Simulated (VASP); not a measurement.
All values below come from PBEsol GGA, VASP's PBE PAW potentials (set 64) (plane waves; VASP).

VASP ran on this input.

**INCAR**
```
ALGO = Normal
EDIFF = 1E-7
ENCUT = 400
GGA = PS
ISIF = 2
ISMEAR = -5
ISPIN = 2
LASPH = .TRUE.
LCHARG = .TRUE.
LMAXMIX = 4
LORBIT = 11
LREAL = .FALSE.
LWAVE = .FALSE.
MAGMOM = -0.1 2.9
NEDOS = 601
NELM = 100
PREC = Accurate
SYSTEM = MnGe
```

KPOINTS:
```
Automatic mesh
0
Gamma
14 14 14
0 0 0
```

POSCAR:
```
MnGe
1
   -0.0000000000     2.4723515527     2.4723515527
    2.4723515527    -0.0000000000     2.4723515527
    2.4723515527     2.4723515527    -0.0000000000
Ge Mn
1 1
Direct
  1.0000000000   1.0000000000   0.0000000000
  0.5000000000   0.5000000000   0.5000000000
```

POTCAR, in this order: Ge_d Mn_pv (PBE.64 set). Program: vasp_std.

Problem. Estimate the energy per atom (σ→0) and the band gap (on the k-mesh).

Solution. 
The energy per atom (σ→0) is -7122 meV/atom. The band gap (on the k-mesh) is none (metal, semimetal or under 0.01 eV).

File OSZICAR:
```
...
DAV:  12    -0.142446110112E+02   -0.14670E-04   -0.24242E-04  8806   0.162E-01    0.476E-02
DAV:  13    -0.142445720965E+02    0.38915E-04   -0.71202E-05  8832   0.697E-02    0.289E-02
DAV:  14    -0.142445857074E+02   -0.13611E-04   -0.81353E-06  7790   0.288E-02    0.108E-02
DAV:  15    -0.142445938019E+02   -0.80945E-05   -0.28394E-06  8088   0.168E-02    0.139E-03
DAV:  16    -0.142445933680E+02    0.43386E-06   -0.71829E-08  4474   0.252E-03    0.648E-04
DAV:  17    -0.142445930813E+02    0.28673E-06   -0.62166E-09  3862   0.901E-04    0.213E-04
DAV:  18    -0.142445930304E+02    0.50919E-07   -0.12632E-09  3848   0.377E-04
   1 F= -.14244593E+02 E0= -.14244593E+02  d E =0.000000E+00  mag=     2.7982
```

The structure was generated: MnGe was put into the rocksalt type (Fm-3m), which need not be its known phase. With one Mn per cell, only ferromagnetic order was run. The structure was relaxed first, which changed the volume by -18 %.
